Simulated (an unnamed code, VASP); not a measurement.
# SnCl2: VASP beside the unnamed code, part 2 of 3

One calculation is typed for both programs; each brings its own data sets. How far apart do they land? The cell is generated by rule, not measured, and may not be a known phase. The cell is taken from a series of runs on this material, whose earlier steps may have relaxed, scaled, displaced or heated it; both programs get it as it stands.

VASP 6.6.1 and the unnamed code.

So far: The structure; VASP: zone-centre phonons, PBEsol.

**2. VASP: zone-centre phonons, PBEsol (continued)**

Level of this step: PBEsol; plane waves and PAW (Sn_d, Cl); invented cell (VASP).

Parts of OUTCAR (step 2):

```text
ion  position               nearest neighbor table
   1  0.000  0.000  0.000-   2 2.85   3 2.85   2 2.85   3 2.85   3 2.85   2 2.85
   2  0.333  0.667  0.240-   1 2.85   1 2.85   1 2.85
   3  0.667  0.333  0.760-   1 2.85   1 2.85   1 2.85

  LATTYP: Found a hexagonal cell.
 ALAT       =     4.2044723436
 C/A-ratio  =     1.4714324177

 Subroutine GETGRP returns: Found 12 space group operations
 (whereof 12 operations were pure point group operations)

The static configuration has the point symmetry D_3d.

 Found     43 irreducible k-points:

   k-points           NKPTS =     43   k-points in BZ     NKDIM =     43   number of bands    NBANDS=     20

   dimension x,y,z NGX =    32 NGY =   32 NGZ =   48
   dimension x,y,z NGXF=    64 NGYF=   64 NGZF=   96

   ENCUT  =  500.0 eV  36.75 Ry    6.06 a.u.   7.67  7.67 11.28*2*pi/ulx,y,z

   NELECT =      28.0000    total number of electrons

 k-points in reciprocal lattice and weights: Automatic mesh
   0.00000000  0.00000000  0.00000000       0.003
   0.11111111 -0.00000000  0.00000000       0.019
   0.22222222 -0.00000000  0.00000000       0.019
   0.33333333  0.00000000  0.00000000       0.019
   0.44444444 -0.00000000  0.00000000       0.019
   0.11111111  0.11111111  0.00000000       0.019
   0.22222222  0.11111111  0.00000000       0.037
   0.33333333  0.11111111  0.00000000       0.037
   0.44444444  0.11111111  0.00000000       0.019
[...]
0.33333333  0.22222222  0.50000000       0.037
   0.33333333  0.33333333  0.50000000       0.006

 average (electrostatic) potential at core
       1-104.5253       2 -93.3454       3 -93.3454

  Total       -0.0213802     -0.0213802     -0.0210204      0.0000000      0.0000000      0.0000000
  in kB       -0.3616735     -0.3616735     -0.3555866      0.0000000      0.0000000      0.0000000
  external PRESSURE =      -0.3596445 kB  Pullay stress =       0.0000000 kB

  energy-cutoff  :      500.00
  volume of cell :       94.71
      direct lattice vectors                 reciprocal lattice vectors
     4.204472344  0.000000000  0.000000000     0.237841974  0.137318127  0.000000000
    -2.102236172  3.641179859  0.000000000     0.000000000  0.274636255  0.000000000
     0.000000000  0.000000000  6.186596906     0.000000000  0.000000000  0.161639754

 POSITION                                       TOTAL-FORCE (eV/Angst)
 -----------------------------------------------------------------------------------
      0.00000      0.00000      0.00000        -0.000000      0.000000      0.000000
     -0.00000      2.42745      1.48672         0.000000      0.000000      0.006402
      2.10224      1.21373      4.69987        -0.000000      0.000000     -0.006402
 -----------------------------------------------------------------------------------
    total drift:                                0.000000     -0.000000      0.000000

 MACROSCOPIC STATIC DIELECTRIC TENSOR (including local field effects in DFT)
 ------------------------------------------------------
           4.703536    -0.000000     0.000000
          -0.000000     4.703536     0.000000
           0.000000     0.000000     2.978463
 ------------------------------------------------------

 PIEZOELECTRIC TENSOR (including local field effects)  for field in x, y, z        (C/m^2)
          XX          YY          ZZ          XY          YZ          ZX
  --------------------------------------------------------------------------------
  x     0.00000     0.00000     0.00000     0.00000     0.00000     0.00000
  y     0.00000     0.00000     0.00000     0.00000     0.00000     0.00000
  z     0.00000     0.00000     0.00000     0.00000     0.00000     0.00000

 BORN EFFECTIVE CHARGES (including local field effects) (in |e|, cummulative output)
 ---------------------------------------------------------------------------------
 ion    1
    1     4.21379     0.00000     0.00000
    2     0.00000     4.21379     0.00000
    3     0.00000     0.00000     1.45580
 ion    2
    1    -2.10689     0.00000     0.00000
    2     0.00000    -2.10689     0.00000
    3    -0.00000    -0.00000    -0.72790
 ion    3
    1    -2.10689     0.00000     0.00000
    2     0.00000    -2.10689     0.00000
    3    -0.00000    -0.00000    -0.72790

 Eigenvectors and eigenvalues of the dynamical matrix
 ----------------------------------------------------

   1 f  =    5.471448 THz    34.378121 2PiTHz  182.507856 cm-1    22.628080 meV
             X         Y         Z           dx          dy          dz
      0.000000  0.000000  0.000000     0.000000   -0.000000   -0.609425
     -0.000000  2.427453  1.486723     0.000000   -0.000000    0.560625
      2.102236  1.213727  4.699874    -0.000000    0.000000    0.560625

   2 f  =    5.180615 THz    32.550766 2PiTHz  172.806728 cm-1    21.425294 meV
             X         Y         Z           dx          dy          dz
      0.000000  0.000000  0.000000     0.000000   -0.000000    0.000000
     -0.000000  2.427453  1.486723     0.000000   -0.000000    0.707107
      2.102236  1.213727  4.699874    -0.000000    0.000000   -0.707107

   3 f  =    4.425395 THz    27.805577 2PiTHz  147.615288 cm-1    18.301955 meV
             X         Y         Z           dx          dy          dz
      0.000000  0.000000  0.000000    -0.000000    0.000000   -0.000000
     -0.000000  2.427453  1.486723     0.707107   -0.000005   -0.000000
      2.102236  1.213727  4.699874    -0.707107    0.000005   -0.000000

   4 f  =    4.425395 THz    27.805577 2PiTHz  147.615288 cm-1    18.301955 meV
             X         Y         Z           dx          dy          dz
      0.000000  0.000000  0.000000    -0.000000   -0.000000    0.000000
     -0.000000  2.427453  1.486723    -0.000005   -0.707107   -0.000000
      2.102236  1.213727  4.699874     0.000005    0.707107    0.000000

   5 f  =    1.774259 THz    11.147996 2PiTHz   59.182899 cm-1     7.337741 meV
             X         Y         Z           dx          dy          dz
      0.000000  0.000000  0.000000     0.620145   -0.000003    0.000000
     -0.000000  2.427453  1.486723    -0.554716    0.000002    0.000000
      2.102236  1.213727  4.699874    -0.554716    0.000002    0.000000

   6 f  =    1.774259 THz    11.147996 2PiTHz   59.182899 cm-1     7.337741 meV
             X         Y         Z           dx          dy          dz
      0.000000  0.000000  0.000000    -0.000003   -0.620145   -0.000000
     -0.000000  2.427453  1.486723     0.000002    0.554716   -0.000000
      2.102236  1.213727  4.699874     0.000002    0.554716   -0.000000

   7 f/i=    0.014405 THz     0.090508 2PiTHz    0.480491 cm-1     0.059573 meV
             X         Y         Z           dx          dy          dz
      0.000000  0.000000  0.000000    -0.000000   -0.000000    0.792843
     -0.000000  2.427453  1.486723    -0.000000   -0.000000    0.430929
      2.102236  1.213727  4.699874    -0.000000   -0.000000    0.430929

   8 f/i=    0.019446 THz     0.122182 2PiTHz    0.648645 cm-1     0.080422 meV
             X         Y         Z           dx          dy          dz
      0.000000  0.000000  0.000000     0.046428   -0.783112   -0.000000
     -0.000000  2.427453  1.486723     0.025952   -0.437740   -0.000000
      2.102236  1.213727  4.699874     0.025952   -0.437740   -0.000000

   9 f/i=    0.019446 THz     0.122182 2PiTHz    0.648645 cm-1     0.080422 meV
             X         Y         Z           dx          dy          dz
      0.000000  0.000000  0.000000    -0.783112   -0.046428   -0.000000
     -0.000000  2.427453  1.486723    -0.437740   -0.025952   -0.000000
      2.102236  1.213727  4.699874    -0.437740   -0.025952   -0.000000

 MACROSCOPIC STATIC DIELECTRIC TENSOR IONIC CONTRIBUTION
 ------------------------------------------------------
          58.547872     0.000000    -0.000000
           0.000000    58.547872     0.000000
          -0.000000     0.000000     0.747045
 ------------------------------------------------------

 ELASTIC MODULI CONTR FROM IONIC RELAXATION (kBar)
 Direction    XX          YY          ZZ          XY          YZ          ZX
 --------------------------------------------------------------------------------
 XX        -314.4820   -184.3644   -256.6404     -0.0000    120.7806      0.0000
 YY        -184.3644   -314.4820   -256.6404      0.0000   -120.7806     -0.0000
 ZZ        -256.6404   -256.6404   -264.0664      0.0000     -0.0000     -0.0000
 XY          -0.0000      0.0000      0.0000    -65.0588      0.0000    107.7391
 YZ         120.7806   -120.7806     -0.0000      0.0000   -224.2273     -0.0000
 ZX           0.0000     -0.0000     -0.0000    107.7391     -0.0000   -178.4187
 --------------------------------------------------------------------------------

 PIEZOELECTRIC TENSOR IONIC CONTR  for field in x, y, z        (C/m^2)
          XX          YY          ZZ          XY          YZ          ZX
  --------------------------------------------------------------------------------
  x    -0.00000    -0.00000    -0.00000    -0.00000    -0.00000     0.00000
  y     0.00000    -0.00000    -0.00000     0.00000    -0.00000    -0.00000
  z     0.00000     0.00000     0.00000    -0.00000     0.00000     0.00000
```

(Continued in part 3 of 3.)

[Lines on the potential files, build, host, timing and source positions are cut from VASP's logs without a mark.]

[Logs are printed without paths, hosts, clocks, repeated set-up lines and the standing remarks that a program may print on its own settings, such as how far it seeks lower states.]

[Hosts, paths, dates, database ids (printed as entryN), source tags and the programs' standing remarks are cut or masked in the printed files.]

[VASP runs that did not converge can be left out without a line of their own.]
